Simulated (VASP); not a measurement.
# Nickel with LDA: from relaxation to properties, part 2 of 5

How well does LDA reproduce what experiment finds for Nickel? The cell is relaxed first, and properties follow on it. Left out of this account: 1 further run (phonons: it ended without a result to show). The start is a cell from a database of measured crystal structures.

VASP 6.6.1, plane waves and PAW; the level of theory is named at each step.

So far, moment of the cell, from the last line of the log (μB): step 2 (magnetic order: ferromagnetic) 0.571.

### Step 4. Magnetic order: antiferromagnetic, q = (1/2, 1/2, 0)

Level of this step: LDA, spin-polarised from an antiferromagnetic start; plane waves and PAW (Ni) (VASP).

Next, a pattern with opposite moments, which needs a doubled cell; q is given in the reciprocal vectors of the primitive cell.

INCAR reads:

```
SYSTEM = Ni
PREC = Accurate
ENCUT = 400
EDIFF = 1E-06
NELM = 100
ISMEAR = 1
SIGMA = 0.2
LREAL = .FALSE.
ALGO = Normal
GGA = CA
NBANDS = 17
ISPIN = 2
MAGMOM = 1 -1
LASPH = .TRUE.
LMAXMIX = 4
LORBIT = 11
LWAVE = .FALSE.
LCHARG = .FALSE.
KPAR = 4
ISIF = 2
```

POSCAR reads:

```
Ni
1.0
    0.0000000000      3.5238700000      3.5238700000
    1.7619350000      1.7619350000      3.5238700000
    1.7619350000      1.7619350000      0.0000000000
Ni
2
Direct
    0.0000000000      0.0000000000      0.0000000000
    0.5000000000      0.0000000000      0.0000000000
```

KPOINTS reads:

```
Automatic mesh
0
Gamma
11 11 11
0 0 0
```

The projector-augmented-wave data sets are Ni (LDA family, release 64).

Run with:

```bash
$ mpirun -np 4 vasp_std
```

What it wrote:

```text
[... set-up lines as in an earlier step ...]
 entering main loop
       N       E                     dE             d eps       ncg     rms          rms(c)
DAV:   1     0.754879089566E+02    0.75488E+02   -0.79056E+03  9200   0.139E+03
DAV:   2    -0.125431861790E+02   -0.88031E+02   -0.82937E+02  8638   0.233E+02
DAV:   3    -0.150870605076E+02   -0.25439E+01   -0.24962E+01  9768   0.528E+01
DAV:   4    -0.151209540606E+02   -0.33894E-01   -0.33880E-01 11143   0.503E+00
DAV:   5    -0.151217258107E+02   -0.77175E-03   -0.77170E-03 10036   0.670E-01    0.146E+01
DAV:   6    -0.137829825633E+02    0.13387E+01   -0.12590E+01  9023   0.759E+01    0.901E+00
DAV:   7    -0.130021817785E+02    0.78080E+00   -0.28267E+00  9103   0.323E+01    0.244E+00
DAV:   8    -0.129715285816E+02    0.30653E-01   -0.30953E-02 13266   0.376E+00    0.847E-01
DAV:   9    -0.129681619214E+02    0.33667E-02   -0.37990E-03 12791   0.115E+00    0.365E-01
DAV:  10    -0.129675127733E+02    0.64915E-03   -0.13430E-03 14621   0.990E-01    0.126E-01
DAV:  11    -0.129676261364E+02   -0.11336E-03   -0.22337E-04 13281   0.292E-01    0.979E-02
DAV:  12    -0.129678058404E+02   -0.17970E-03   -0.10400E-03 12126   0.829E-01    0.428E-02
DAV:  13    -0.129678311569E+02   -0.25317E-04   -0.92510E-05 13136   0.176E-01    0.198E-02
DAV:  14    -0.129678376239E+02   -0.64670E-05   -0.29912E-05 11907   0.102E-01    0.118E-02
DAV:  15    -0.129678402392E+02   -0.26154E-05   -0.59631E-05 10851   0.134E-01    0.349E-03
DAV:  16    -0.129678404980E+02   -0.25875E-06   -0.15831E-06  6158   0.115E-02
   1 F= -.12967840E+02 E0= -.12958054E+02  d E =-.293583E-01  mag=     0.0000
```

It took 17 s on 4 MPI ranks of Intel Xeon 6975P-C (Granite Rapids), shared host; peak memory 0.64 GiB; 64 s of CPU time.

OUTCAR, selected parts (step 4):

```text
  LATTYP: Found a simple tetragonal cell.
 ALAT       =     2.4917523730
 C/A-ratio  =     1.4142135624

 Subroutine GETGRP returns: Found 16 space group operations
 (whereof 16 operations were pure point group operations)

The static configuration has the point symmetry D_4h.

 Found    126 irreducible k-points:

   k-points           NKPTS =    126   k-points in BZ     NKDIM =    126   number of bands    NBANDS=     17

   dimension x,y,z NGX =    36 NGY =   28 NGZ =   16
   dimension x,y,z NGXF=    72 NGYF=   56 NGZF=   32

   ENCUT  =  400.0 eV  29.40 Ry    5.42 a.u.   8.13  7.04  4.06*2*pi/ulx,y,z

   NELECT =      20.0000    total number of electrons

 E-fermi :   8.7731

 spin component 1
 k-point     1 :       0.0000    0.0000    0.0000
  band No.  band energies     occupation
    ...
      4       6.9271      1.00000
      5       6.9271      1.00000
      6       6.9293      1.00000
      7       8.0502      1.00000
      8       8.0511      1.00000
      9       8.7749      0.49255
     10       8.9429     -0.00146
     11       8.9429     -0.00146
     12      11.4194     -0.00000
     13      18.3124      0.00000
    ...

 k-point     2 :       0.0909    0.0000    0.0000
  band No.  band energies     occupation
    ...
      6       6.9870      1.00000
      7       8.0041      1.00000
      8       8.0559      1.00000
      9       8.4826      1.02970
     10       8.6813      0.84673
     11       8.9076      0.05014
     12      12.0944     -0.00000
     13      18.3618      0.00000
     14      21.8574      0.00000
     15      24.0293      0.00000
    ...

 k-point     3 :       0.1818    0.0000    0.0000
  band No.  band energies     occupation
    ...
      6       7.1090      1.00000
      7       7.7131      1.00000
      8       7.8820      1.00000
      9       8.1114      1.00002
     10       8.4382      1.01966
     11       8.8034      0.37347
     12      13.5081      0.00000
     13      18.2727      0.00000
     14      19.0493      0.00000
     15      24.9760      0.00000
    ...

 k-point     4 :       0.2727    0.0000    0.0000
  band No.  band energies     occupation
    ...
      7       7.3084      1.00000
      8       7.7325      1.00000
      9       8.1320      1.00003
     10       8.3396      1.00448
     11       8.6343      0.95792
     12      15.2464      0.00000
     13      15.6328      0.00000
     14      19.1023      0.00000
     15      26.4493      0.00000
     16      27.0345      0.00000
    ...

  Total       -2.6154854     -2.6154854     -2.6525257      0.0000000      0.0000000     -0.0000000
  in kB     -191.5284280   -191.5284280   -194.2408365      0.0000000      0.0000000     -0.0000000
  external PRESSURE =    -192.4325642 kB  Pullay stress =       0.0000000 kB

  energy-cutoff  :      400.00
  volume of cell :       21.88
      direct lattice vectors                 reciprocal lattice vectors
     0.000000000  3.523870000  3.523870000    -0.283778914  0.283778914  0.000000000
     1.761935000  1.761935000  3.523870000     0.283778914 -0.283778914  0.283778914
     1.761935000  1.761935000  0.000000000     0.283778914  0.283778914 -0.283778914

 POSITION                                       TOTAL-FORCE (eV/Angst)
 -----------------------------------------------------------------------------------
      0.00000      0.00000      0.00000         0.000000     -0.000000      0.000000
      0.00000      1.76194      1.76194        -0.000000      0.000000     -0.000000
 -----------------------------------------------------------------------------------
    total drift:                               -0.000000     -0.000000      0.000000

  FREE ENERGIE OF THE ION-ELECTRON SYSTEM (eV)
  ---------------------------------------------------
  free  energy   TOTEN  =       -12.9678404980 eV

  energy  without entropy=      -12.9384822318  energy(sigma->0) =      -12.95805441

 total charge
# of ion       s       p       d       tot
------------------------------------------
    1        0.495   0.489   8.325   9.309
    2        0.495   0.489   8.325   9.309
--------------------------------------------------
tot          0.990   0.977  16.651  18.618

 magnetization (x)
# of ion       s       p       d       tot
------------------------------------------
    1       -0.000   0.000   0.000   0.000
    2        0.000  -0.000  -0.000  -0.000
--------------------------------------------------
tot          0.000   0.000   0.000   0.000

[... 6 further parts left out ...]
```

Numbers from this step:

- SCF cycles: 16
- irreducible k-points: 126
- symmetry operations: 16
- Fermi energy: 8.773 eV
- pressure: -19.24 GPa

The energy lies +48.5 meV an atom from the first pattern. The moments fall under 0.1 μB, and the mesh shows no gap.

### Step 5. The orders side by side

This step: collinear orders at LDA; plane waves and PAW (VASP 6.6.1).

No new run; the numbers come from the runs before.

Patterns, by row:

```csv
start,atoms,energy less that of the first (meV/atom),largest site moment (μB),end state
ferromagnetic,1,0,0.58,ferromagnetic
"antiferromagnetic, q = (0, 0, 1/2)",2,49.8,0,non-magnetic
"antiferromagnetic, q = (1/2, 1/2, 0)",2,48.5,0,non-magnetic
```

The session goes on in the lowest magnetic state found: ferromagnetic. Runs that ended non-magnetic differ by up to 1.2 meV an atom among themselves, which is the error from the unlike meshes of the cells.

### Step 6. Relaxing cell and atoms (LDA)

This step: LDA, spin-polarised from a ferromagnetic start (one magnetic atom a cell); plane waves and PAW (Ni) (VASP 6.6.1).

System of this step: Nickel. The structure is cubic, space group Fm-3m (No. 225). Conventional cell: a = 3.524 Å, b = 3.524 Å, c = 3.524 Å, α = 90.00°, β = 90.00°, γ = 90.00°. Nearest to Ni lie 12 Ni at 2.49 Å.

Properties are meant for the cell that this level of theory prefers, so cell and atoms are relaxed first (ISIF = 3) until forces and stress are small; EDIFFG sets the threshold.

Changes to INCAR since step 4:

```diff
@@ -10,5 +10,5 @@
 GGA = CA
-NBANDS = 17
+NBANDS = 12
 ISPIN = 2
-MAGMOM = 1 -1
+MAGMOM = 0.58
 LASPH = .TRUE.
@@ -19,2 +19,5 @@
 KPAR = 4
-ISIF = 2
+IBRION = 2
+NSW = 60
+ISIF = 3
+EDIFFG = -0.01
```

POSCAR reads:

```
Ni
1.0
    0.0000000000      1.7619350000      1.7619350000
    1.7619350000      0.0000000000      1.7619350000
    1.7619350000      1.7619350000      0.0000000000
Ni
1
Direct
    0.0000000000      0.0000000000      0.0000000000
```

KPOINTS is that of step 4.

Run with:

```bash
$ mpirun -np 4 vasp_std
```

What it wrote:

```text
[... set-up lines as in an earlier step ...]
 entering main loop
       N       E                     dE             d eps       ncg     rms          rms(c)
DAV:   1     0.237531827338E+02    0.23753E+02   -0.38631E+03  2900   0.883E+02
DAV:   2    -0.679703521808E+01   -0.30550E+02   -0.28822E+02  2872   0.151E+02
DAV:   3    -0.763539156367E+01   -0.83836E+00   -0.83525E+00  3124   0.281E+01
DAV:   4    -0.764180608728E+01   -0.64145E-02   -0.64130E-02  3084   0.213E+00
DAV:   5    -0.764193198546E+01   -0.12590E-03   -0.12590E-03  3184   0.287E-01    0.101E+01
DAV:   6    -0.694534683225E+01    0.69659E+00   -0.16381E+01  3400   0.533E+01    0.636E+00
DAV:   7    -0.655023082403E+01    0.39512E+00   -0.29916E+00  3328   0.212E+01    0.180E+00
DAV:   8    -0.653165494299E+01    0.18576E-01   -0.23141E-02  3816   0.129E+00    0.866E-01
DAV:   9    -0.652895492799E+01    0.27000E-02   -0.15403E-03  3968   0.274E-01    0.248E-01
DAV:  10    -0.652812450541E+01    0.83042E-03   -0.88638E-04  3912   0.182E-01    0.538E-02
DAV:  11    -0.652813064598E+01   -0.61406E-05   -0.60344E-06  2924   0.271E-02    0.288E-02
DAV:  12    -0.652813057529E+01    0.70690E-07   -0.56563E-06  2064   0.152E-02
   1 F= -.65281306E+01 E0= -.65275522E+01  d E =-.652813E+01  mag=     0.5711
 curvature:   0.00 expect dE= 0.000E+00 dE for cont linesearch  0.000E+00
 trial: gam= 0.00000 g(F)=  0.199E-62 g(S)=  0.235E+00 ort = 0.000E+00 (trialstep = 0.100E+01)
 search vector abs. value=  0.235E+00
 bond charge predicted
       N       E                     dE             d eps       ncg     rms          rms(c)
DAV:   1    -0.124079710190E+02   -0.58798E+01   -0.77402E+01  3308   0.117E+02    0.225E+01
DAV:   2    -0.754754393221E+01    0.48604E+01   -0.49398E+01  3372   0.106E+02    0.697E+00
DAV:   3    -0.665679706555E+01    0.89075E+00   -0.59168E+00  3344   0.323E+01    0.370E+00
DAV:   4    -0.654061285901E+01    0.11618E+00   -0.10900E-01  3520   0.247E+00    0.195E+00
DAV:   5    -0.649784240457E+01    0.42770E-01   -0.52770E-02  3520   0.144E+00    0.105E+00
DAV:   6    -0.649811096787E+01   -0.26856E-03   -0.20417E-03  3172   0.568E-01    0.236E-01
DAV:   7    -0.649812202666E+01   -0.11059E-04   -0.89730E-05  3716   0.892E-02    0.719E-02
DAV:   8    -0.649812149619E+01    0.53047E-06   -0.66029E-06  3636   0.224E-02
   2 F= -.64981215E+01 E0= -.64988297E+01  d E =0.300091E-01  mag=     0.5733
[...]
3 F= -.65878424E+01 E0= -.65879174E+01  d E =-.597118E-01  mag=     0.5708
 curvature:  -0.20 expect dE=-0.269E-04 dE for cont linesearch -0.269E-04
 ZBRENT: interpolating
 opt :   0.4795  next Energy=    -6.587866 (dE=-0.597E-01)
 bond charge predicted
       N       E                     dE             d eps       ncg     rms          rms(c)
DAV:   1    -0.658842099465E+01   -0.57893E-03   -0.75309E-03  3340   0.127E+00    0.196E-01
DAV:   2    -0.658802598761E+01    0.39501E-03   -0.67331E-03  3388   0.104E+00    0.915E-02
DAV:   3    -0.658788418853E+01    0.14180E-03   -0.90330E-04  3348   0.404E-01    0.320E-02
DAV:   4    -0.658787164964E+01    0.12539E-04   -0.85817E-06  3180   0.190E-02    0.176E-02
DAV:   5    -0.658786994020E+01    0.17094E-05   -0.31183E-06  2348   0.104E-02    0.303E-03
DAV:   6    -0.658787000087E+01   -0.60666E-07   -0.12159E-07  1452   0.328E-03
   4 F= -.65878700E+01 E0= -.65879586E+01  d E =-.597394E-01  mag=     0.5709
 curvature:  -0.18 expect dE=-0.886E-07 dE for cont linesearch -0.886E-07
 trial: gam=-0.00146 g(F)=  0.361E-63 g(S)=  0.501E-06 ort = 0.343E-03 (trialstep = 0.896E+00)
 search vector abs. value=  0.101E-09
 reached required accuracy - stopping structural energy minimisation
```

Wall time 4.2 s (4 MPI ranks); peak memory 0.5 GiB.

Parts of OUTCAR (step 6):

```text
   NELECT =      10.0000    total number of electrons

 E-fermi :  10.2727

 spin component 1
 k-point     1 :       0.0000    0.0000    0.0000
  band No.  band energies     occupation
    ...
      2       7.7173      1.00000
      3       7.7173      1.00000
      4       7.7173      1.00000
      5       9.0160      1.00000
      6       9.0160      1.00000
      7      34.7732      0.00000
      8      39.2023      0.00000
      9      39.2023      0.00000
     10      39.2023      0.00000
     11      42.4830      0.00000
    ...

 k-point     2 :       0.0909    0.0000    0.0000
  band No.  band energies     occupation
    ...
      2       7.6233      1.00000
      3       7.7961      1.00000
      4       7.7961      1.00000
      5       8.9838      1.00000
      6       8.9838      1.00000
      7      33.5954      0.00000
      8      36.5149      0.00000
      9      38.6008      0.00000
     10      38.6008      0.00000
     11      43.4054      0.00000
    ...

  Total       -0.0018599     -0.0018599     -0.0018599      0.0000000      0.0000000      0.0000000
  in kB       -0.2979843     -0.2979843     -0.2979843      0.0000000      0.0000000      0.0000000
  external PRESSURE =      -0.2979843 kB  Pullay stress =       0.0000000 kB

 POSITION                                       TOTAL-FORCE (eV/Angst)
 -----------------------------------------------------------------------------------
      0.00000      0.00000      0.00000         0.000000      0.000000     -0.000000
 -----------------------------------------------------------------------------------
    total drift:                                0.000000      0.000000     -0.000000

  FREE ENERGIE OF THE ION-ELECTRON SYSTEM (eV)
  ---------------------------------------------------
  free  energy   TOTEN  =        -6.5878700009 eV

  energy  without entropy=       -6.5881359062  energy(sigma->0) =       -6.58795864

 reached required accuracy - stopping structural energy minimisation

 magnetization (x)
# of ion       s       p       d       tot
------------------------------------------
    1       -0.005  -0.020   0.597   0.571

[... 7 parts as in an earlier step ...]

[... 15 further parts left out ...]
```

CONTCAR:

```
Ni
   1.00000000000000
     0.0000000000000000    1.7099876227190189    1.7099876227190189
     1.7099876227190189    0.0000000000000000    1.7099876227190189
     1.7099876227190189    1.7099876227190189    0.0000000000000000
  Ni
     1
Direct
     0.0000000000000000    0.0000000000000000    0.0000000000000000
```

The magnetic order is the only one that the search above brought to convergence with its moments; longer or canted patterns were not tried. After so large a change of volume the plane waves of the start cell no longer fit, so the final stress carries a basis-set error. The run keeps the 48 symmetry operations of its start, so it cannot find a distortion of lower symmetry.

Relaxation path:

```csv
step,energy less that of the first step (eV),largest force (eV/Å),pressure (GPa),volume (Å³)
1,0.0000,0.0000,-18.67,10.94
2,0.0300,0.0000,33.25,9.04
3,-0.0597,0.0000,-0.49,10.02
4,-0.0597,0.0000,-0.03,10.00
```

```csv
"conventional cell, symmetrised",before,after,change
a (Å),3.524,3.420,-2.9 %
b (Å),3.524,3.420,-2.9 %
c (Å),3.524,3.420,-2.9 %
volume (Å³/atom),10.94,10.00,-8.6 %
```

The relaxed structure:

```xyz
1
Lattice="0.0000 1.7100 1.7100 1.7100 0.0000 1.7100 1.7100 1.7100 0.0000" Properties=species:S:1:pos:R:3 pbc="T T T"
Ni    0.0000    0.0000    0.0000
```

Numbers from this step:

```yaml
electrons: 10
bands: 12
irreducible_k_points: 56
symmetry_operations: 48
free_energy_toten: -6.588 eV
energy_at_zero_smearing: -6.588 eV
fermi_energy: 10.27 eV
pressure: -0.02980 GPa
moment_of_the_cell_from_the_last_line_of_the_log: 0.5709 μB
scf_cycles_over_all_ionic_steps: 35
```

Spin moment in the PAW sphere by atom:

```csv
atom,spin moment in the PAW sphere (μB)
Ni1,0.571
```

It ends with forces that vanish by symmetry and a pressure of -0.03 GPa.

(Continued in part 3 of 5.)

[Lines on the potential files, build, host, timing and source positions are cut from VASP's logs without a mark.]

[Logs are printed without paths, hosts, clocks, repeated set-up lines and the standing remarks that a program may print on its own settings, such as how far it seeks lower states.]

[Hosts, paths, dates, database ids (printed as entryN), source tags and the programs' standing remarks are cut or masked in the printed files.]

[A measured line is paired with the nearest computed mode of its activity, which favours agreement.]

[In band tables of VASP the shares of atoms and orbitals are scaled to a sum of 1 inside the atoms' spheres.]
